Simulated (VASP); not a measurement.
# YVO4 (I4_1/amd) in VASP: single point with PBEsol

Aim: the single point of YVO4 with PBEsol.

Program: VASP 6.6.1. These are calculated values, not measurements. Logs are shortened: lines on timing, memory, paths and dates and some standing lists are left out, and cuts for length are marked.

### 1 The cell of the first run

It takes space group I4_1/amd (No. 141, tetragonal). Conventional cell: a = 7.108 Å, b = 7.108 Å, c = 6.239 Å, α = 90.00°, β = 90.00°, γ = 90.00°. Y (site symmetry -4m2) has 8 O at 2.29 to 2.42 Å and 2 V at 3.12 Å within 3.2 Å. Within 2.3 Å of V (site symmetry -4m2) lie 4 O at 1.71 Å. Within 2.3 Å of O (site symmetry m) lie 1 V at 1.71 Å and 1 Y at 2.29 Å.

### 2 Single point, PBEsol

Input file INCAR:

```
PREC = Accurate
ENCUT = 1340
EDIFF = 1E-6
ISMEAR = 0
SIGMA = 0.01
LREAL = False
LASPH = True
NELM = 120
ALGO = Normal
ISIF = 2
LWAVE = False
LCHARG = False
GGA = PS
NBANDS = 60
GGA_COMPAT = False
```

Input file KPOINTS:

```
Automatic mesh
0
Gamma
  4 4 4
```

Input file POSCAR:

```
YVO4
1.0
   -3.5542122115      3.5542122115      3.1195212440
    3.5542122115     -3.5542122115      3.1195212440
    3.5542122115      3.5542122115     -3.1195212440
Y V O
2 2 8
Direct
    0.8750000000      0.1250000000      0.7500000000
    0.1250000000      0.8750000000      0.2500000000
    0.6250000000      0.3750000000      0.2500000000
    0.3750000000      0.6250000000      0.7500000000
    0.6348184579      0.2001990651      0.4346193928
    0.3651815421      0.7998009349      0.5653806072
    0.2001990651      0.2655796724      0.5653806072
    0.7998009349      0.7344203276      0.4346193928
    0.2655796724      0.2001990651      0.0653806072
    0.7344203276      0.7998009349      0.9346193928
    0.2001990651      0.6348184579      0.9346193928
    0.7998009349      0.3651815421      0.0653806072
```

Potentials or basis: VASP PAW PBE potentials, release 64 (Y_sv, V_sv, O_h).

The run is started by

```
$ cat potpaw_PBE.64/Y_sv/POTCAR potpaw_PBE.64/V_sv/POTCAR potpaw_PBE.64/O_h/POTCAR > POTCAR
$ mpirun -np 1 vasp_std > vasp.out
```

OUTCAR:

```text
PREC = Accurate
   ENCUT = 1340
   EDIFF = 1E-6
   ISMEAR = 0
   LREAL = False
   LASPH = True
   NELM = 120
   ISIF = 2
   GGA = PS

 ion  position               nearest neighbor table
   1  0.875  0.125  0.750-   5 2.29  12 2.29   9 2.29   8 2.29  11 2.42   6 2.42   7 2.42  10 2.42
                             4 3.12   4 3.12   2 3.88   2 3.88   2 3.88   2 3.88
   2  0.125  0.875  0.250-   6 2.29  11 2.29  10 2.29   7 2.29   5 2.42  12 2.42   9 2.42   8 2.42
                             3 3.12   3 3.12   1 3.88   1 3.88   1 3.88   1 3.88
   3  0.625  0.375  0.250-   8 1.71   9 1.71   5 1.71  12 1.71   2 3.12   2 3.12
   4  0.375  0.625  0.750-   7 1.71  10 1.71   6 1.71  11 1.71   1 3.12   1 3.12
   5  0.635  0.200  0.435-   3 1.71   1 2.29   2 2.42
   6  0.365  0.800  0.565-   4 1.71   2 2.29   1 2.42
   7  0.200  0.266  0.565-   4 1.71   2 2.29   1 2.42
   8  0.800  0.734  0.435-   3 1.71   1 2.29   2 2.42
   9  0.266  0.200  0.065-   3 1.71   1 2.29   2 2.42
  10  0.734  0.800  0.935-   4 1.71   2 2.29   1 2.42
  11  0.200  0.635  0.935-   4 1.71   2 2.29   1 2.42
  12  0.800  0.365  0.065-   3 1.71   1 2.29   2 2.42

  LATTYP: Found a body centered tetragonal cell.
 ALAT       =     7.1084244230
 C/A-ratio  =     0.8776969574

  Lattice vectors:

 A1 = (  -3.5542122115,   3.5542122115,   3.1195212440)
 A2 = (   3.5542122115,  -3.5542122115,   3.1195212440)
 A3 = (   3.5542122115,   3.5542122115,  -3.1195212440)

Analysis of symmetry for initial positions (statically):
=====================================================================
 Subroutine PRICEL returns:
 Original cell was already a primitive cell.

 Routine SETGRP: Setting up the symmetry group for a
 body centered tetragonal supercell.

 Subroutine GETGRP returns: Found 16 space group operations
 (whereof  4 operations were pure point group operations)
 out of a pool of 16 trial point group operations.

The static configuration has the point symmetry C_2h.
 The point group associated with its full space group is D_4h.

Analysis of symmetry for dynamics (positions and initial velocities):
=====================================================================
 Subroutine PRICEL returns:
 Original cell was already a primitive cell.

 Routine SETGRP: Setting up the symmetry group for a
 body centered tetragonal supercell.

 Subroutine GETGRP returns: Found 16 space group operations
 (whereof  4 operations were pure point group operations)
 out of a pool of 16 trial point group operations.

The dynamic configuration has the point symmetry C_2h.
 The point group associated with its full space group is D_4h.

 Subroutine INISYM returns: Found 16 space group operations
 (whereof  4 operations are pure point group operations),
 and found     1 'primitive' translations

----------------------------------------------------------------------------------------

                                     Primitive cell

  volume of cell :     157.6285

  direct lattice vectors                    reciprocal lattice vectors
    -3.554212211  3.554212211  3.119521244     0.000000000  0.140678150  0.160281005
     3.554212211 -3.554212211  3.119521244     0.140678150  0.000000000  0.160281005
     3.554212211  3.554212211 -3.119521244     0.140678150  0.140678150  0.000000000

  length of vectors
     5.915763829  5.915763829  5.915763829     0.213261207  0.213261207  0.198948948

  position of ions in fractional coordinates (direct lattice)
     0.875000000  0.125000000  0.750000000
     0.125000000  0.875000000  0.250000000
     0.625000000  0.375000000  0.250000000
     0.375000000  0.625000000  0.750000000
     0.634818458  0.200199065  0.434619393
     0.365181542  0.799800935  0.565380607
     0.200199065  0.265579672  0.565380607
     0.799800935  0.734420328  0.434619393
     0.265579672  0.200199065  0.065380607
     0.734420328  0.799800935  0.934619393
     0.200199065  0.634818458  0.934619393
     0.799800935  0.365181542  0.065380607

  ion indices of the primitive-cell ions
   primitive index   ion index
                 1           1
                 2           2
                 3           3
                 4           4
                 5           5
                 6           6
                 7           7
                 8           8
                 9           9
                10          10
                11          11
                12          12

----------------------------------------------------------------------------------------

 KPOINTS: Automatic mesh

Automatic generation of k-mesh.
 Grid dimensions read from file:
 generate k-points for:    4    4    4

 Generating k-lattice:

  Cartesian coordinates                     Fractional coordinates (reciprocal lattice)
     0.000000000  0.035169538  0.040070251     0.250000000  0.000000000  0.000000000
     0.035169538  0.000000000  0.040070251     0.000000000  0.250000000  0.000000000
     0.035169538  0.035169538  0.000000000     0.000000000  0.000000000  0.250000000

  Length of vectors
     0.053315302  0.053315302  0.049737237

  Shift w.r.t. Gamma in fractional coordinates (k-lattice)
     0.000000000  0.000000000  0.000000000

 Subroutine IBZKPT returns following result:
 ===========================================

 Found     13 irreducible k-points:

 Following reciprocal coordinates:
            Coordinates               Weight
  0.000000  0.000000  0.000000      1.000000
  0.250000 -0.000000  0.000000      8.000000
  0.500000 -0.000000  0.000000      4.000000
  0.250000  0.250000  0.000000      8.000000
  0.500000  0.250000  0.000000     16.000000
 -0.250000  0.250000  0.000000      4.000000
  0.500000  0.500000  0.000000      2.000000
  0.250000  0.250000  0.250000      2.000000
 -0.250000  0.250000  0.250000      4.000000
  0.500000  0.500000  0.250000      4.000000
 -0.250000  0.500000  0.250000      8.000000
 -0.250000 -0.250000  0.250000      2.000000
  0.500000  0.500000  0.500000      1.000000
   k-points           NKPTS =     13   k-points in BZ     NKDIM =     13   number of bands    NBANDS=     60
   number of dos      NEDOS =    301   number of ions     NIONS =     12
   total plane-waves  NPLWV = 373248
   dimension x,y,z NGX =    72 NGY =   72 NGZ =   72
   dimension x,y,z NGXF=   144 NGYF=  144 NGZF=  144
   ions per type =               2   2   8
   NGX,Y,Z   is equivalent  to a cutoff of  20.23, 20.23, 20.23 a.u.
   NGXF,Y,Z  is equivalent  to a cutoff of  40.47, 40.47, 40.47 a.u.
 SYSTEM =  unknown system
   PREC   = accura    normal or accurate (medium, high low for compatibility)
   ISTART =      0    job   : 0-new  1-cont  2-samecut
   ICHARG =      2    charge: 1-file 2-atom 10-const
   ISPIN  =      1    spin polarized calculation?
   LNONCOLLINEAR =      F non collinear calculations
   LSORBIT =      F    spin-orbit coupling
   LASPH  =      T    aspherical Exc in radial PAW
   ENCUT  = 1340.0 eV  98.49 Ry    9.92 a.u.  17.66 17.66 17.66*2*pi/ulx,y,z
   NELM   =    120;   NELMIN=  2; NELMDL= -5     # of ELM steps
   EDIFF  = 0.1E-05   stopping-criterion for ELM
   LREAL  =      F    real-space projection
   EDIFFG = 0.1E-04   stopping-criterion for IOM
   NSW    =      0    number of steps for IOM
   IBRION =     -1    ionic relax: 0-MD 1-quasi-New 2-CG
   NFREE  =      0    steps in history (QN), initial steepest desc. (CG)
   ISIF   =      2    stress and relaxation
   ISYM   =      2    0-nonsym 1-usesym 2-fastsym
   POTIM  = 0.5000    time-step for ionic-motion
   TEBEG  =    0.0;   TEEND  =   0.0 temperature during run
   PSTRESS=    0.0 pullay stress
   NELECT =      96.0000    total number of electrons
   NUPDOWN=      -1.0000    fix difference up-down
   EMIN   =  10.00;   EMAX   =-10.00  energy-range for DOS
   EFERMI =   0.00;   METHOD = LEGACY
   ISMEAR =     0;   SIGMA  =   0.01  broadening in eV -4-tet -1-fermi 0-gaus
   EFERMI_NEDOS =   21; number of points for ismear=-14 and -15
   IALGO  =     38    algorithm
   IMIX   =      4    mixing-type and parameters
     AMIX     =   0.40;   BMIX     =  1.00
     AMIX_MAG =   1.60;   BMIX_MAG =  1.00
  volume/ion in A,a.u.               =      13.14        88.64
  Fermi-wavevector in a.u.,A,eV,Ry     =   1.387673  2.622321 26.199860  1.925635
  Thomas-Fermi vector in A             =   2.511871
   LORBIT       =      0    0 simple, 1 ext, 2 COOP (PROOUT), +10 PAW based schemes
   GGA     = PS    functional components
   LHFCALC =     F    Hartree Fock is set to
   AEXX    =    0.0000 exact exchange contribution
   IVDW    =     0    specifies the selected vdW correction
   LEPSILON=     F    determine dielectric tensor
   LRPA    =     F    only Hartree local field effects (RPA)
 non-spin polarized calculation
 Gauss-broadening in eV      SIGMA  =   0.01
  energy-cutoff  :     1340.00
  volume of cell :      157.63
 maximum number of plane-waves:     17591
 NGX is ok and might be reduce to    72
   NGX = 35   NGY = 35   NGZ = 35

 number of electron      95.9999997 magnetization

 Free energy of the ion-electron system (eV)
  ---------------------------------------------------
  ext. energy  EPLUGINS =         0.00000000
  ---------------------------------------------------
  free energy    TOTEN  =      -111.67963971 eV

  energy without entropy =     -111.67963971  energy(sigma->0) =     -111.67963971

 E-fermi :   1.8476     XC(G=0): -10.5265

 val. band max:        1.7220008792   @ k =   0.0000   0.0000   0.0000
 cond. band min:       4.6387362401   @ k =   0.0000   0.0000   0.0000
 fundamental gap:      2.9167353608
 Fermi energy:         1.8475820051

 k-point     1 :       0.0000    0.0000    0.0000
  band No.  band energies     occupation
      1     -61.5616      2.00000
      2     -61.5609      2.00000
      3     -37.7974      2.00000
      4     -37.7709      2.00000
      5     -35.7887      2.00000
      6     -35.7885      2.00000
[... 808 lines left out ...]
     59       8.8709      0.00000
     60       8.8825      0.00000

------------------------ aborting loop because EDIFF is reached ----------------------------------------

  FORCE on cell =-STRESS in cart. coord.  units (eV):
  Direction    XX          YY          ZZ          XY          YZ          ZX
  --------------------------------------------------------------------------------------
  -------------------------------------------------------------------------------------
  Total        0.2306371      0.2306371      0.2339346      0.0000000     -0.0000000      0.0000000
  in kB        2.3442561      2.3442561      2.3777731      0.0000000     -0.0000000      0.0000000
  external PRESSURE =       2.3554284 kB  Pullay stress =       0.0000000 kB

 VOLUME and BASIS-vectors are now :
 -----------------------------------------------------------------------------
  energy-cutoff  :     1340.00
  volume of cell :      157.63
      direct lattice vectors                 reciprocal lattice vectors
    -3.554212211  3.554212211  3.119521244     0.000000000  0.140678150  0.160281005
     3.554212211 -3.554212211  3.119521244     0.140678150  0.000000000  0.160281005
     3.554212211  3.554212211 -3.119521244     0.140678150  0.140678150  0.000000000

 POSITION                                       TOTAL-FORCE (eV/Angst)
 -----------------------------------------------------------------------------------
      0.00000      5.33132      0.77988         0.000000     -0.000000      0.000000
      3.55421     -1.77711      2.33964         0.000000      0.000000      0.000000
      0.00000      1.77711      2.33964        -0.000000      0.000000      0.000000
      3.55421      1.77711      0.77988         0.000000      0.000000      0.000000
      0.00000      3.08946      1.24905         0.000000      0.061833     -0.051881
      3.55421      0.46475      1.87047         0.000000     -0.061833      0.051881
      2.24186      1.77711     -0.31071        -0.061833     -0.000000     -0.051881
      1.31235      1.77711      3.43023         0.061833      0.000000      0.051881
     -0.00000      0.46475      1.24905        -0.000000     -0.061833     -0.051881
      3.55421      3.08946      1.87047         0.000000      0.061833      0.051881
      4.86657      1.77711     -0.31071         0.061833      0.000000     -0.051881
     -1.31235      1.77711      3.43023        -0.061833      0.000000      0.051881
 -----------------------------------------------------------------------------------
    total drift:                               -0.000000     -0.000000      0.000000

  FREE ENERGIE OF THE ION-ELECTRON SYSTEM (eV)
  ---------------------------------------------------
  free  energy   TOTEN  =      -111.6796397052 eV

  energy  without entropy=     -111.6796397052  energy(sigma->0) =     -111.67963971
```

Run time: 8.4 min. Hardware: 1 thread of Intel Xeon 6975P-C (Granite Rapids), shared host; peak memory 1 GiB.

Results:

- Free energy: -111.6796 eV
- Pressure: 0.2 GPa
- Largest force: 0.081 eV/Å
- Band gap on the k mesh: 2.92 eV

Forces on the atoms (eV/Å):
```
Y    0.000  0.000  0.000
Y    0.000  0.000  0.000
V    0.000  0.000  0.000
V    0.000  0.000  0.000
O    0.000  0.062 -0.052
O    0.000 -0.062  0.052
O   -0.062  0.000 -0.052
O    0.062  0.000  0.052
O    0.000 -0.062 -0.052
O    0.000  0.062  0.052
O    0.062  0.000 -0.052
O   -0.062  0.000  0.052
```

Levels at points of the mesh, in eV from the valence-band top:
| k point | band 44 | band 45 | band 46 | band 47 | band 48 | band 49 | band 50 | band 51 | band 52 | band 53 |
| --- | --- | --- | --- | --- | --- | --- | --- | --- | --- | --- |
| (0.00, 0.00, 0.00) | -0.40 | -0.40 | -0.39 | -0.39 | 0.00 | 2.92 | 3.65 | 3.88 | 3.93 | 4.25 |
| (0.50, 0.00, 0.00) | -1.06 | -0.89 | -0.78 | -0.15 | -0.15 | 3.69 | 3.79 | 3.80 | 3.83 | 4.61 |
| (0.50, 0.50, 0.00) | -0.89 | -0.78 | -0.78 | -0.37 | -0.37 | 3.63 | 3.63 | 3.81 | 3.81 | 4.74 |
| (0.50, 0.50, 0.50) | -0.90 | -0.83 | -0.83 | -0.56 | -0.56 | 3.69 | 3.69 | 3.98 | 3.98 | 4.81 |

Caveat: the PAW data sets were made with another functional, which shifts forces and pressure a little. A k mesh can miss the band edges.
